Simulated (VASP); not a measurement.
OSZICAR of a VASP run on Ta (bcc):

OSZICAR:
```
       N       E                     dE             d eps       ncg     rms          rms(c)
DAV:   1     0.373481589454E+02    0.37348E+02   -0.57782E+03  1880   0.947E+02
DAV:   2    -0.117313827981E+02   -0.49080E+02   -0.48307E+02  2392   0.217E+02
DAV:   3    -0.122980802701E+02   -0.56670E+00   -0.55821E+00  2151   0.240E+01
DAV:   4    -0.123010360101E+02   -0.29557E-02   -0.29548E-02  2117   0.161E+00
DAV:   5    -0.123010576020E+02   -0.21592E-04   -0.21592E-04  2124   0.112E-01    0.119E+01
DAV:   6    -0.118926882774E+02    0.40837E+00   -0.49047E-01  1939   0.829E+00    0.557E+00
DAV:   7    -0.117819811416E+02    0.11071E+00   -0.36712E-01  1975   0.675E+00    0.401E-01
DAV:   8    -0.117809568429E+02    0.10243E-02   -0.60596E-03  1976   0.919E-01    0.183E-01
DAV:   9    -0.117808955013E+02    0.61342E-04   -0.33391E-04  2013   0.213E-01    0.310E-02
DAV:  10    -0.117808905273E+02    0.49740E-05   -0.32338E-06  2164   0.249E-02    0.237E-03
DAV:  11    -0.117808902505E+02    0.27678E-06   -0.39406E-08  2089   0.207E-03    0.650E-04
DAV:  12    -0.117808902890E+02   -0.38470E-07   -0.23594E-09  1191   0.594E-04    0.235E-04
DAV:  13    -0.117808902758E+02    0.13140E-07   -0.29529E-10   980   0.204E-04    0.195E-05
DAV:  14    -0.117808902796E+02   -0.37833E-08   -0.28882E-11   973   0.727E-05
   1 F= -.11780890E+02 E0= -.11780920E+02  d E =-.117809E+02
```

Which electronic solver shows in the log?

It is blocked Davidson (ALGO = Normal, or the opening steps of other solvers). The INCAR had ALGO = Normal.

Can the final energy be trusted as converged?

The run converged. It stopped with EDIFF = 1E-8, NELM = 100, NSW = 30 and EDIFFG = -0.001 after 1 ionic step (PBE GGA, plane waves, VASP's PBE PAW potentials (set 64)).

The compound is Ta in the bcc structure. This cell is one point of a volume scan, at 1.06 of the reference volume. The start is the result of an earlier pass.
